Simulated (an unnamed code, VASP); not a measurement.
# Cross-check of Zr3H2N2O2 between VASP and the unnamed code

Aim: how closely do two programs agree when they are given the same cell, functional and k mesh? The structure shown is the start of the unnamed-code relaxation below; VASP solves that cell, so the two are compared at the walk's first step.

Main program and level: unnamed code; plane waves, with VASP 6.6.1 beside it; PBEsol.

**1. The structure**

The cell holds 9 atoms: 2 H, 2 O, 3 Zr and 2 N. Cell: a = 3.300 Å, b = 3.300 Å, c = 24.260 Å, α = 90.0°, β = 90.0°, γ = 120.0°. It derives from Zr3N2. Kind MXene sheet; termination OH; lattice typed, then relaxed in the plane. Vacuum lies along c.

Coordinates:

```cif
data_structure
_symmetry_space_group_name_H-M 'P 1'
_symmetry_Int_Tables_number 1
_cell_length_a 3.3000
_cell_length_b 3.3000
_cell_length_c 24.2600
_cell_angle_alpha 90.000
_cell_angle_beta 90.000
_cell_angle_gamma 120.000
_cell_volume 228.80
loop_
_atom_site_label
_atom_site_type_symbol
_atom_site_fract_x
_atom_site_fract_y
_atom_site_fract_z
_atom_site_occupancy
H1 H 0.66667 0.33333 0.69085 1
H2 H 0.66667 0.33333 0.30915 1
O3 O 0.66667 0.33333 0.65045 1
O4 O 0.66667 0.33333 0.34955 1
Zr5 Zr 0.33333 0.66667 0.59893 1
Zr6 Zr 0.66667 0.33333 0.50000 1
Zr7 Zr 0.00000 0.00000 0.40107 1
N8 N 0.00000 0.00000 0.54946 1
N9 N 0.33333 0.66667 0.45054 1
```

**2. The unnamed code: relaxation, PBEsol**

The unnamed code runs on its default PAW (the set named soft_2) files.

The two programs are compared at the cell with which this relaxation starts, whose forces are those of its first step.

The input, input.yaml:

```yaml
crystal:
  lattice:
    - [3.3, 0.0, 0.0]
    - [-1.65, 2.8578838325, 0.0]
    - [0.0, 0.0, 24.26]
  atoms:
    - { symbol: H, position: [0.666666667, 0.333333333, 0.690849134] }
    - { symbol: O, position: [0.666666667, 0.333333333, 0.650453421] }
    - { symbol: Zr, position: [0.333333333, 0.666666667, 0.598928277] }
    - { symbol: "N", position: [0.0, 0.0, 0.549464138] }
    - { symbol: Zr, position: [0.666666667, 0.333333333, 0.5] }
    - { symbol: "N", position: [0.333333333, 0.666666667, 0.450535862] }
    - { symbol: Zr, position: [0.0, 0.0, 0.401071723] }
    - { symbol: O, position: [0.666666667, 0.333333333, 0.349546579] }
    - { symbol: H, position: [0.666666667, 0.333333333, 0.309150866] }
kpoints:
  mp_grid: { grid: [12, 12, 1] }
scf:
  occupations: { method: fermi_dirac, width: 0.05 }
  n_extra_bands: 9
hamiltonian:
  xc: pbesol
  pseudopotentials: { kind: paw }
output:
  forces: true
  write_potential: true
  volumetric_format: []
relax:
  f_tol: 0.03
  max_steps: 45
  cell: { fix: [c, alpha, beta] }
```

Launch:

```console
$ dft run input.yaml --threads 4 --pin off --max-ram 6144MiB --backend cpu --events-out ev --progress --plain --runs-dir out
```

Numbers of over 12 decimals in the logs are rounded to 6 here.

What it wrote:

```text
scf.n_extra_bands = 9 over 30 filled bands (N_el = 60.0): the run solves 39 bands
Engine: dft, aarch64-unknown-linux-gnu
Pseudopotentials: kind: paw
Pseudopotential: H, paw, valence charge 1, recommended cutoff 420 eV (normal), H.paw
Pseudopotential: O, paw, valence charge 6, recommended cutoff 420 eV (normal), O.paw
Pseudopotential: Zr, paw, valence charge 12, recommended cutoff 420 eV (normal), Zr.paw
Pseudopotential: N, paw, valence charge 5, recommended cutoff 420 eV (normal), N.paw
Functional definition: PBEsol
  exchange = pbesol_x
  correlation = pbesol_c
Crystal: 9 atoms, lattice volume = 228.796 Å³
Basis set: ecut = 420 eV, 4533 PW (Γ), exchange–correlation on 48×48×360 points (8 copies of the dense FFT grid, shifted against one another)
Bands: 39, of which v1, the nominal top of the filled ones, is band 30 counted from 1 (29 counted from 0)
Symmetry: 12 space group operations
Space group: P-3m1 (ITA 164), of the structure as read, at distance tolerance 6.1e-5 Å
k-points: 19 of 144
Non-local potential: H, projectors of the file, l = 0: 2, l = 1: 1
Non-local potential: O, projectors of the file, l = 0: 2, l = 1: 2, l = 2: 1
Non-local potential: Zr, projectors of the file, l = 0: 3, l = 1: 2, l = 2: 2, l = 3: 2
Non-local potential: N, projectors of the file, l = 0: 2, l = 1: 2, l = 2: 1
PAW form: soft (Blöchl's): semilocal exchange-correlation on the pseudo side does not see the compensation charge
PAW frozen core: O, regenerated for the run's functional, and the local potential with it (the file was generated under x = pbe(κ = 0.804, μ = 0.219515), c = pbe(β = 0.066725))
PAW frozen core: Zr, regenerated for the run's functional, and the local potential with it (the file was generated under x = pbe(κ = 0.804, μ = 0.219515), c = pbe(β = 0.066725))
PAW frozen core: N, regenerated for the run's functional, and the local potential with it (the file was generated under x = pbe(κ = 0.804, μ = 0.219515), c = pbe(β = 0.066725))
PAW one-centre angular grid: H, 110 points (default); XC on 64 Gauss nodes
PAW one-centre angular grid: O, 110 points (default); XC on 64 Gauss nodes
PAW one-centre angular grid: Zr, 590 points (default); XC on 64 Gauss nodes
PAW one-centre angular grid: N, 110 points (default); XC on 64 Gauss nodes
Initial density: superposition of atomic densities (neutral atoms: chi_scale 0, normalization atom), corrected by the library's trained network
Initial wavefunctions: pseudopotential atomic-orbital guess
Functional: x = pbesol(κ = 0.804, μ = 0.123457), c = pbesol(β = 0.046)
SCF iter   1: F=—  HF=-14306.032523 eV  |F-HF|=—  |Δ(HF+E_count)|=         —  Δρ=7.42e-3  dr2=6.30e-1  ethr=1.77e-3  ⟨swp⟩=7.9  Hψ=3524  notcnv=0  defer=1
preconditioner: auto → LDOS  [metal: Δε(μ)=0.084 eV  Ē_g=10.643 eV  σ=0.050 eV  W_gap=0.39  n_scr=16 (ndim 8)  ℏωp=14.7 eV  f_vac=0.563  D(μ)=2.02/eV (n_scr^D=8)  β→1.0]
SCF iter   2: F=—  HF=-14305.998237 eV  |F-HF|=—  |Δ(HF+E_count)|=   3.43e-2  Δρ=5.37e-3  dr2=6.33e-2  ethr=1.05e-3  ⟨swp⟩=2.5  Hψ=1320  notcnv=0  defer=27
SCF iter   3: F=—  HF=-14305.987829 eV  |F-HF|=—  |Δ(HF+E_count)|=   1.04e-2  Δρ=2.18e-3  dr2=3.24e-2  ethr=1.05e-4  ⟨swp⟩=2.5  Hψ=1216  notcnv=0  defer=27
SCF iter   4: F=—  HF=-14305.985937 eV  |F-HF|=—  |Δ(HF+E_count)|=   1.89e-3  Δρ=7.36e-4  dr2=9.35e-3  ethr=5.40e-5  ⟨swp⟩=2.6  Hψ=877  notcnv=0  defer=27
SCF iter   5: F=—  HF=-14305.985855 eV  |F-HF|=—  |Δ(HF+E_count)|=   8.20e-5  Δρ=2.44e-4  dr2=4.10e-4  ethr=1.56e-5  ⟨swp⟩=2.1  Hψ=793  notcnv=0  defer=27
SCF iter   6: F=—  HF=-14305.986004 eV  |F-HF|=—  |Δ(HF+E_count)|=   1.49e-4  Δρ=9.54e-5  dr2=1.12e-4  ethr=6.83e-7  ⟨swp⟩=2.4  Hψ=1112  notcnv=0  defer=27
SCF iter   7: F=—  HF=-14305.986028 eV  |F-HF|=—  |Δ(HF+E_count)|=   2.38e-5  Δρ=3.19e-5  dr2=9.11e-6  ethr=1.87e-7  ⟨swp⟩=2.5  Hψ=1046  notcnv=0  defer=27
SCF iter   8: F=—  HF=-14305.986273 eV  |F-HF|=—  |Δ(HF+E_count)|=   2.46e-4  Δρ=1.76e-5  dr2=3.50e-6  ethr=1.52e-8  ⟨swp⟩=2.5  Hψ=1156  notcnv=0  defer=27
SCF iter   9: F=—  HF=-14305.986274 eV  |F-HF|=—  |Δ(HF+E_count)|=   6.82e-7  Δρ=6.31e-6  dr2=2.15e-7  ethr=5.84e-9  ⟨swp⟩=2.3  Hψ=968  notcnv=0  defer=27
SCF iter  10: F=-14305.986274 eV  HF=-14305.986274 eV  |F-HF|=1.25e-9  |Δ(HF+E_count)|=   1.54e-7  Δρ=2.55e-6  dr2=1.48e-8  ethr=1.67e-10  ⟨swp⟩=11.2  Hψ=5397  notcnv=0
SCF 1 converged in 10 iterations: F = -14305.986274 eV  dr2 = 1.48e-8
  greatest PAW one-centre occupation: 0.996 electrons in one spin orbital (limit 2), on the Zr atom at site 6 (counted from 0), in its partial waves of l = 0
relax step   1: F+E_penalty+E_count = -14305.98627411 eV  Δ(F+E_penalty+E_count) = +0.000e0 eV  max|allowed force component| = 1.244e0 eV/Å  Δτ_max = 0.0000 Å  P = +0.495 GPa  Ω = 228.796 Å³  fix = [c, alpha, beta]  reactions: c +3.981 GPa  (10 SCF iters, dr2 threshold 1.00e-7 eV, accepted)
[...]
iter 1 solved again at ethr=2.29e-7 eV; its pass at ethr=3.10e-3 eV (dr2=1.38e-4 eV) is discarded
SCF iter   1: F=—  HF=-14306.288019 eV  |F-HF|=—  |Δ(HF+E_count)|=         —  Δρ=8.93e-6  dr2=2.85e-8  ethr=2.29e-7  ⟨swp⟩=4.1  Hψ=5820  notcnv=0
eigensolver tolerance schedule: the retry pair's looser diagonalisation over-reported the residual by 4825.96 of it (diagonalisation noise at 0.56 of the residual, at the tolerance the schedule requests for it); recorded, not acted on — ethr = c·dr2/N_el stays at c = 1.0e-1
preconditioner: auto → LDOS  [metal: Δε(μ)=0.105 eV  Ē_g=10.784 eV  σ=0.050 eV  W_gap=0.46  n_scr=16 (ndim 8)  ℏωp=15.1 eV  f_vac=0.553  D(μ)=2.19/eV (n_scr^D=10)  β→1.0]
SCF iter   2: F=—  HF=-14306.287890 eV  |F-HF|=—  |Δ(HF+E_count)|=   1.29e-4  Δρ=3.62e-6  dr2=2.29e-8  ethr=4.75e-11  ⟨swp⟩=4.2  Hψ=1956  notcnv=0
SCF iter   3: F=—  HF=-14306.287890 eV  |F-HF|=—  |Δ(HF+E_count)|=   5.94e-9  Δρ=1.31e-6  dr2=3.83e-9  ethr=3.81e-11  ⟨swp⟩=2.2  Hψ=1100  notcnv=0
SCF iter   4: F=—  HF=-14306.287890 eV  |F-HF|=—  |Δ(HF+E_count)|=   1.69e-9  Δρ=2.78e-7  dr2=4.88e-10  ethr=6.38e-12  ⟨swp⟩=2.2  Hψ=1068  notcnv=0
SCF iter   5: F=—  HF=-14306.287890 eV  |F-HF|=—  |Δ(HF+E_count)|=  1.20e-10  Δρ=2.07e-7  dr2=3.51e-10  ethr=1.00e-12  ⟨swp⟩=2.3  Hψ=1094  notcnv=0
SCF iter   6: F=-14306.287890 eV  HF=-14306.287890 eV  |F-HF|=4.00e-11  |Δ(HF+E_count)|=  1.15e-10  Δρ=1.39e-7  dr2=6.58e-11  ethr=1.00e-12  ⟨swp⟩=9.3  Hψ=4453  notcnv=0
SCF 9 converged in 6 iterations: F = -14306.287890 eV  dr2 = 6.58e-11
relax step   9: F+E_penalty+E_count = -14306.28789024 eV  Δ(F+E_penalty+E_count) = +5.548e-4 eV  max|allowed force component| = 1.726e-2 eV/Å  Δτ_max = 0.0000 Å  P = -0.002 GPa  Ω = 217.098 Å³  fix = [c, alpha, beta]  reactions: c -0.010 GPa  stress off target by 1.96e-3 GPa on what of the cell is left free  SCF on the basis re-selected at this cell (its energy is not comparable with the rows above)  (6 SCF iters)
basis re-selected at this cell: Δ(F+E_penalty+E_count) = +5.548e-4 eV, ΔP = -0.002 GPa vs the last step (what re-selecting the basis moved, of the pressure what is left beyond the Pulay correction that the steps carried, after the strain that the cell walked since its last selection, with what the two solves' SCF thresholds leave and, on support functions, any second-order correction that the steps lacked; it is no m [...]
WARN: The output density's exchange-correlation potential varies sharply where the density is thin. Do not read a vacuum level from v_tot or v_xc, or from such a field of the output density. On a cell that repeats whose density bears no net charge and no dipole along the vacuum's axis use v_es (v_loc + v_h of the components); under efield.dipole_correction with no amplitude use v_es + v_field, which holds any externa [...]
SCF converged after 6 iterations
Free energy (F): -14306.287890 eV
Harris-Foulkes:  -14306.287890 eV  (|F-HF|=4.00e-11)
Internal energy: -14306.269504 eV  (E = F + TS)
E sigma→0 (E₀):  -14306.278697 eV
Entropy (-TS):   -0.018386 eV (-2.043 meV/atom)
Fermi energy:    5.002266 eV
--- Per-component energies (eV) ---
  E_band       = -802.490863
  E_kinetic    = 1651.230024
  E_local      = -60206.800634  (includes V_loc(G=0)·N_el)
  E_nonlocal   = 431.243267
  E_hartree    = 29308.432422
  E_xc         = -769.520279
  E_vxc        = -940.686353  (∫ρ·V_xc dr)
  E_paw        = -9250.229666  (= ΣΔE_a)
  E_vpaw       = -354.343320  (= ΣTr[D̂ρ^β])
  E_aug_tail   = 0.002865  (compensation charges beyond the density's cutoff)
  E_ewald      = 24528.748561
  E_core_change = 0.623935  (= ΣΔE_core)
  E_smearing   = -0.018386  (= −TS)
  E_closure    = -0.000000  (closes the sum)
  Σ components = -14306.287890   (vs F -14306.287890, Δ=0.00e0)
--- Forces (eV/Å), atoms counted from 1 ---
  atom   1  H      0.00000000    -0.00000000    -0.01401248
  atom   2  O      0.00000000    -0.00000000     0.01725689
  atom   3  Zr     0.00000000     0.00000000    -0.00142635
  atom   4  N      0.00000000    -0.00000000    -0.00108677
  atom   5  Zr     0.00000000     0.00000000     0.00000000
  atom   6  N      0.00000000     0.00000000     0.00108677
  atom   7  Zr    -0.00000000    -0.00000000     0.00142635
  atom   8  O      0.00000000     0.00000000    -0.01725689
  atom   9  H     -0.00000000    -0.00000000     0.01401248
  max |Σ_I F_I| component: 2.89e-19 eV/Å
--- Stress (GPa, compression-positive) ---
        0.001958       0.000000       0.000000
        0.000000       0.001958      -0.000000
        0.000000      -0.000000      -0.009664
  P = ⅓ Tr σ = -0.0019 GPa (-0.019 kbar)
--- Band table (eV; the first three rows and the last of 19) ---
  k-point 0: bands = [... 26 lower, 1.1569, 1.1569, 4.4952, 4.7491, 4.7491, 4.8213, 4.8465, 5.5804, ... 5 higher]
  k-point 1: bands = [... 26 lower, 0.8194, 1.0617, 4.3197, 4.6214, 4.9007, 4.9223, 5.0277, 5.6317, ... 5 higher]
  k-point 2: bands = [... 26 lower, 0.4674, 0.8789, 3.5998, 4.8656, 5.1080, 5.3518, 5.4043, 5.4640, ... 5 higher]
  k-point 18: bands = [... 26 lower, -0.0812, -0.0812, 5.4126, 5.4688, 5.4688, 6.0530, 6.6343, 6.6343, ... 5 higher]
--- Relaxed structure (7 steps of the walk, 7 accepted, 2 SCFs on fresh bases) ---
  F+E_penalty+E_count = -14306.28789024 eV   max|allowed force component| = 1.726e-2 eV/Å   (the final SCF, on the basis selected at the relaxed cell)
  cell:  # Å, volume = 217.0976 Å³
    - [3.214525, 0.0, 0]
    - [-1.607262, 2.783860, 0]
    - [0, 0, 24.26]
  atoms:
    - { symbol: H, position: [0.666667, 0.333333, 0.700739] }
    - { symbol: O, position: [0.666667, 0.333333, 0.660321] }
    - { symbol: Zr, position: [0.333333, 0.666667, 0.604973] }
    - { symbol: N, position: [1.130782709644244e-17, 8.223874253131732e-18, 0.554890] }
    - { symbol: Zr, position: [0.666667, 0.333333, 0.5] }
    - { symbol: N, position: [0.333333, 0.666667, 0.445110] }
    - { symbol: Zr, position: [1.130782709643734e-17, 8.223874253131732e-18, 0.395027] }
    - { symbol: O, position: [0.666667, 0.333333, 0.339679] }
    - { symbol: H, position: [0.666667, 0.333333, 0.299261] }
```

Elapsed: 25 s, on 4 threads of Arm Neoverse V2, shared host; peak memory 0.7 GiB.

[end of part 1 of 2]

[Lines on the potential files, build, host, timing and source positions are cut from VASP's logs without a mark.]

[Logs are printed without paths, hosts, clocks, repeated set-up lines and the standing remarks that a program may print on its own settings, such as how far it seeks lower states.]

[Hosts, paths, dates, database ids (printed as entryN), source tags and the programs' standing remarks are cut or masked in the printed files.]

[VASP runs that did not converge can be left out without a line of their own.]
